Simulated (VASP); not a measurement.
# Nb16Cl in VASP: single point with PBE

Aim: the single point of Nb16Cl with PBE.

Everything below comes from runs of VASP 6.6.1. Logs are shortened: lines on timing, memory, paths and dates and some standing lists are left out, and cuts for length are marked.

## (1) The cell of the first run

The cell holds a slab with vacuum, 17 atoms: a = 6.600 Å, b = 5.716 Å, c = 19.000 Å, α = 90.00°, β = 90.00°, γ = 54.74°.

## (2) Single point, PBE

File INCAR:

```
PREC = Accurate
ENCUT = 520
EDIFF = 1E-6
ISMEAR = -1
SIGMA = 0.15
LREAL = Auto
LASPH = True
NELM = 60
ALGO = Normal
ISIF = 2
LWAVE = False
LCHARG = False
GGA = PE
NBANDS = 122
```

File KPOINTS:

```
Automatic mesh
0
Gamma
  3 4 1
```

File POSCAR:

```
Nb16Cl
1.0
    6.6000000000      0.0000000000      0.0000000000
    3.3000000000      4.6669050000      0.0000000000
    0.0000000000      0.0000000000     19.0003570000
Nb Cl
16 1
Direct
   -0.2499999464      0.4999998929      0.0526305900
    0.2500000536      0.4999998929      0.0526305900
   -0.2500000000      1.0000000000      0.0526305900
    0.2500000000      1.0000000000      0.0526305900
   -0.0007558175     -0.0009498801      0.1714484102
    0.4996291873     -0.0004201928      0.1708277376
   -0.0006739098      0.4993172134      0.1714566205
    0.4989732253      0.4987144585      0.1708181062
   -0.2515989137      0.4961099487      0.2950935080
    0.2481902606      0.4990812969      0.2970157350
   -0.2516341422      0.9972694966      0.2969984196
    0.2482068353      1.0002890567      0.2950911922
   -0.0020607867      0.0072088461      0.4191085989
    0.4854072289      0.0054449362      0.4131448162
   -0.0026396193      0.4884834810      0.4192312808
    0.5098206592      0.4896853482      0.4131516055
    0.9980631701      0.7480885083      0.5266177367
```

Potentials or basis: VASP PAW PBE potentials, release 64 (Nb_sv, Cl).

Launch:

```console
> cat potpaw_PBE.64/Nb_sv/POTCAR potpaw_PBE.64/Cl/POTCAR > POTCAR
> mpirun -np 1 vasp_std > vasp.out
```

OUTCAR:

```text
PREC = Accurate
   ENCUT = 520
   EDIFF = 1E-6
   ISMEAR = -1
   LREAL = Auto
   LASPH = True
   NELM = 60
   ISIF = 2
   GGA = PE

 ion  position               nearest neighbor table
   1  0.750  0.500  0.053-   7 2.79   8 2.79   4 2.86   3 2.86   3 2.86   4 2.86
   2  0.250  0.500  0.053-   8 2.78   7 2.80   3 2.86   4 2.86   4 2.86   3 2.86
   3  0.750  0.000  0.053-   6 2.79   5 2.79   2 2.86   1 2.86   1 2.86   2 2.86
   4  0.250  0.000  0.053-   6 2.78   5 2.80   1 2.86   2 2.86   2 2.86   1 2.86
   5  0.999  0.999  0.171-   3 2.79   4 2.80   7 2.86   8 2.86   8 2.86   7 2.86  12 2.87  11 2.91

   6  0.500  1.000  0.171-   4 2.78   3 2.79   8 2.85   7 2.86   7 2.86   8 2.87  12 2.88  11 2.90

   7  0.999  0.499  0.171-   1 2.79   2 2.80   5 2.86   6 2.86   6 2.86   5 2.86   9 2.88  10 2.90

   8  0.499  0.499  0.171-   2 2.78   1 2.79   6 2.85   5 2.86   5 2.86   6 2.87   9 2.87  10 2.91

   9  0.748  0.496  0.295-  16 2.75  12 2.85  11 2.85  15 2.86  11 2.86  12 2.87   8 2.87   7 2.88

  10  0.248  0.499  0.297-  16 2.78  12 2.85  11 2.85  11 2.86  12 2.87  15 2.87   7 2.90   8 2.91

  11  0.748  0.997  0.297-  14 2.79   9 2.85  10 2.85  10 2.86   9 2.86  13 2.86   6 2.90   5 2.91

  12  0.248  0.000  0.295-  14 2.75   9 2.85  10 2.85  13 2.86  10 2.87   9 2.87   5 2.87   6 2.88

  13  0.998  0.007  0.419-  17 2.52  15 2.75  16 2.78  12 2.86  11 2.86  16 2.94  15 2.97
  14  0.485  0.005  0.413-  12 2.75  15 2.78  11 2.79  16 2.86  16 2.86  15 2.94
  15  0.997  0.488  0.419-  17 2.52  13 2.75  14 2.78   9 2.86  10 2.87  14 2.94  13 2.97
  16  0.510  0.490  0.413-   9 2.75  13 2.78  10 2.78  14 2.86  14 2.86  13 2.94
  17  0.998  0.748  0.527-  13 2.52  15 2.52

  LATTYP: Found a base centered orthorhombic cell.
 ALAT       =     6.6000000000
 B/A-ratio  =     1.4142136364
 C/A-ratio  =     2.8788419697

  Lattice vectors:

 A1 = (   3.3000000000,  -4.6669050000,   0.0000000000)
 A2 = (   3.3000000000,   4.6669050000,   0.0000000000)
 A3 = (   0.0000000000,   0.0000000000,  19.0003570000)

Analysis of symmetry for initial positions (statically):
=====================================================================
 Subroutine PRICEL returns:
 Original cell was already a primitive cell.

 Routine SETGRP: Setting up the symmetry group for a
 base centered orthorhombic supercell.

 Subroutine GETGRP returns: Found  1 space group operations
 (whereof  1 operations were pure point group operations)
 out of a pool of  8 trial point group operations.

The static configuration has the point symmetry C_1 .

Analysis of symmetry for dynamics (positions and initial velocities):
=====================================================================
 Subroutine PRICEL returns:
 Original cell was already a primitive cell.

 Routine SETGRP: Setting up the symmetry group for a
 base centered orthorhombic supercell.

 Subroutine GETGRP returns: Found  1 space group operations
 (whereof  1 operations were pure point group operations)
 out of a pool of  8 trial point group operations.

The dynamic configuration has the point symmetry C_1 .

 Subroutine INISYM returns: Found  1 space group operations
 (whereof  1 operations are pure point group operations),
 and found     1 'primitive' translations

----------------------------------------------------------------------------------------

                                     Primitive cell

  volume of cell :     585.2409

  direct lattice vectors                    reciprocal lattice vectors
     6.600000000  0.000000000  0.000000000     0.151515152 -0.107137385  0.000000000
     3.300000000  4.666905000  0.000000000     0.000000000  0.214274771  0.000000000
     0.000000000  0.000000000 19.000357000     0.000000000  0.000000000  0.052630590

  length of vectors
     6.600000000  5.715767864 19.000357000     0.185567402  0.214274771  0.052630590

  position of ions in fractional coordinates (direct lattice)
     0.750000054  0.499999893  0.052630590
     0.250000054  0.499999893  0.052630590
     0.750000000  0.000000000  0.052630590
     0.250000000  0.000000000  0.052630590
     0.999244183  0.999050120  0.171448410
     0.499629187  0.999579807  0.170827738
[... 9 lines left out ...]
     0.509820659  0.489685348  0.413151605
     0.998063170  0.748088508  0.526617737

  ion indices of the primitive-cell ions
   primitive index   ion index
                 1           1
                 2           2
                 3           3
                 4           4
                 5           5
                 6           6
[... 9 lines left out ...]
                16          16
                17          17

----------------------------------------------------------------------------------------

 KPOINTS: Automatic mesh

Automatic generation of k-mesh.
 Grid dimensions read from file:
 generate k-points for:    3    4    1

 Generating k-lattice:

  Cartesian coordinates                     Fractional coordinates (reciprocal lattice)
     0.050505051 -0.035712462  0.000000000     0.333333333  0.000000000  0.000000000
     0.000000000  0.053568693  0.000000000     0.000000000  0.250000000  0.000000000
     0.000000000  0.000000000  0.052630590     0.000000000  0.000000000  1.000000000

  Length of vectors
     0.061855801  0.053568693  0.052630590

  Shift w.r.t. Gamma in fractional coordinates (k-lattice)
     0.000000000  0.000000000  0.000000000

 WARNING: IBZKPT: internal override: KBLOWUP is changed to .FALSE.
      ... skipping the blow-up phase ...

 Subroutine IBZKPT returns following result:
 ===========================================

 Found      7 irreducible k-points:

 Following reciprocal coordinates:
            Coordinates               Weight
  0.000000  0.000000  0.000000      1.000000
  0.333333 -0.000000  0.000000      2.000000
  0.000000  0.250000  0.000000      2.000000
  0.333333  0.250000  0.000000      2.000000
 -0.333333  0.250000  0.000000      2.000000
  0.000000  0.500000  0.000000      1.000000
  0.333333  0.500000  0.000000      2.000000
   k-points           NKPTS =      7   k-points in BZ     NKDIM =      7   number of bands    NBANDS=    122
   number of dos      NEDOS =    301   number of ions     NIONS =     17
   total plane-waves  NPLWV = 345600
   dimension x,y,z NGX =    50 NGY =   48 NGZ =  144
   dimension x,y,z NGXF=   100 NGYF=   96 NGZF=  288
   ions per type =              16   1
   NGX,Y,Z   is equivalent  to a cutoff of  12.59, 13.96, 12.60 a.u.
   NGXF,Y,Z  is equivalent  to a cutoff of  25.19, 27.92, 25.20 a.u.
 SYSTEM =  unknown system
   PREC   = accura    normal or accurate (medium, high low for compatibility)
   ISTART =      0    job   : 0-new  1-cont  2-samecut
   ICHARG =      2    charge: 1-file 2-atom 10-const
   ISPIN  =      1    spin polarized calculation?
   LNONCOLLINEAR =      F non collinear calculations
   LSORBIT =      F    spin-orbit coupling
   LASPH  =      T    aspherical Exc in radial PAW
   ENCUT  =  520.0 eV  38.22 Ry    6.18 a.u.  12.27 10.63 35.33*2*pi/ulx,y,z
   NELM   =     60;   NELMIN=  2; NELMDL= -5     # of ELM steps
   EDIFF  = 0.1E-05   stopping-criterion for ELM
   LREAL  =      T    real-space projection
   EDIFFG = 0.1E-04   stopping-criterion for IOM
   NSW    =      0    number of steps for IOM
   IBRION =     -1    ionic relax: 0-MD 1-quasi-New 2-CG
   NFREE  =      0    steps in history (QN), initial steepest desc. (CG)
   ISIF   =      2    stress and relaxation
   ISYM   =      2    0-nonsym 1-usesym 2-fastsym
   POTIM  = 0.5000    time-step for ionic-motion
   TEBEG  =    0.0;   TEEND  =   0.0 temperature during run
   PSTRESS=    0.0 pullay stress
   NELECT =     215.0000    total number of electrons
   NUPDOWN=      -1.0000    fix difference up-down
   EMIN   =  10.00;   EMAX   =-10.00  energy-range for DOS
   EFERMI =   0.00;   METHOD = LEGACY
   ISMEAR =    -1;   SIGMA  =   0.15  broadening in eV -4-tet -1-fermi 0-gaus
   EFERMI_NEDOS =   21; number of points for ismear=-14 and -15
   IALGO  =     38    algorithm
   IMIX   =      4    mixing-type and parameters
     AMIX     =   0.40;   BMIX     =  1.00
     AMIX_MAG =   1.60;   BMIX_MAG =  1.00
  volume/ion in A,a.u.               =      34.43       232.32
  Fermi-wavevector in a.u.,A,eV,Ry     =   1.172491  2.215686 18.704400  1.374735
  Thomas-Fermi vector in A             =   2.308919
   LORBIT       =      0    0 simple, 1 ext, 2 COOP (PROOUT), +10 PAW based schemes
   GGA     = PE    functional components
   LHFCALC =     F    Hartree Fock is set to
   AEXX    =    0.0000 exact exchange contribution
   IVDW    =     0    specifies the selected vdW correction
   LEPSILON=     F    determine dielectric tensor
   LRPA    =     F    only Hartree local field effects (RPA)
 non-spin polarized calculation
  energy-cutoff  :      520.00
  volume of cell :      585.24
 maximum number of plane-waves:     15795
 NGX is ok and might be reduce to    50
   NGX = 25   NGY = 21   NGZ = 71

 number of electron     215.0000004 magnetization

 Free energy of the ion-electron system (eV)
  ---------------------------------------------------
  ext. energy  EPLUGINS =         0.00000000
  ---------------------------------------------------
  free energy    TOTEN  =      -160.93352359 eV

  energy without entropy =     -159.43613948  energy(sigma->0) =     -160.18483153

 E-fermi :   3.7787     XC(G=0):  -7.4710

 val. band max:        3.7731803562   @ k =   0.0000   0.2500   0.0000
 cond. band min:       3.7798854912   @ k =   0.0000   0.5000   0.0000
 fundamental gap:      0.0067051349
 Fermi energy:         3.7786632677

 k-point     1 :       0.0000    0.0000    0.0000
  band No.  band energies     occupation
      1     -50.9152      2.00000
      2     -50.8486      2.00000
      3     -50.7765      2.00000
      4     -50.7433      2.00000
      5     -50.7032      2.00000
      6     -50.7030      2.00000
[... 111 lines left out ...]
    118       5.7163      0.00000
    119       6.0474      0.00000
[... 730 lines left out ...]
    118       4.9940      0.00061
    119       5.1292      0.00025
 [bands above 119 left out]

------------------------ aborting loop because EDIFF is reached ----------------------------------------

  FORCE on cell =-STRESS in cart. coord.  units (eV):
  Direction    XX          YY          ZZ          XY          YZ          ZX
  --------------------------------------------------------------------------------------
  -------------------------------------------------------------------------------------
  Total       -6.7838720     -8.6436782     -0.6508600      1.0056745      0.1796140      0.1613451
  in kB      -18.5717817    -23.6632567     -1.7818188      2.7531722      0.4917180      0.4417044
  external PRESSURE =     -14.6722858 kB  Pullay stress =       0.0000000 kB

 VOLUME and BASIS-vectors are now :
 -----------------------------------------------------------------------------
  energy-cutoff  :      520.00
  volume of cell :      585.24
      direct lattice vectors                 reciprocal lattice vectors
     6.600000000  0.000000000  0.000000000     0.151515152 -0.107137385  0.000000000
     3.300000000  4.666905000  0.000000000     0.000000000  0.214274771  0.000000000
     0.000000000  0.000000000 19.000357000     0.000000000  0.000000000  0.052630590

 POSITION                                       TOTAL-FORCE (eV/Angst)
 -----------------------------------------------------------------------------------
      6.60000      2.33345      1.00000         0.002838     -0.021318      0.021015
      3.30000      2.33345      1.00000        -0.004696      0.010917      0.012850
      4.95000      0.00000      1.00000        -0.009799     -0.029435      0.009317
      1.65000      0.00000      1.00000        -0.016520      0.003464      0.022487
      9.89188      4.66247      3.25758         0.001881      0.000776     -0.000971
      6.59617      4.66494      3.24579         0.000260     -0.000187     -0.004148
[... 9 lines left out ...]
      4.98078      2.28531      7.85003         0.010257      0.002030     -0.022297
      9.05591      3.49126     10.00592        -0.000753     -0.007143     -0.011172
 -----------------------------------------------------------------------------------
    total drift:                                0.000102     -0.000495     -0.001279

  FREE ENERGIE OF THE ION-ELECTRON SYSTEM (eV)
  ---------------------------------------------------
  free  energy   TOTEN  =      -160.9335235861 eV

  energy  without entropy=     -159.4361394835  energy(sigma->0) =     -160.18483153
```

It took 68 min on 1 thread of Intel Xeon 8259CL, shared host; peak memory 0.86 GiB.

Results:

```
Free energy            : -160.9335 eV
Largest force          : 0.032 eV/Å
Band gap on the k mesh : zero (an odd number of electrons rules out a gap without spin polarisation)
```

Forces in eV/Å, atoms in the order of the input:
```
Nb   0.003 -0.021  0.021
Nb  -0.005  0.011  0.013
Nb  -0.010 -0.029  0.009
Nb  -0.017  0.003  0.022
Nb   0.002  0.001 -0.001
Nb   0.000  0.000 -0.004
Nb   0.000  0.001 -0.001
Nb   0.000  0.003 -0.004
Nb   0.004  0.004 -0.001
Nb   0.002  0.005 -0.002
Nb   0.003  0.003 -0.002
Nb   0.001  0.006  0.000
Nb  -0.001 -0.005  0.006
Nb   0.003  0.011 -0.024
Nb   0.005  0.014  0.001
Nb   0.010  0.002 -0.022
Cl  -0.001 -0.007 -0.011
```

Caveat: there is no dipole correction, which matters where the two faces differ.
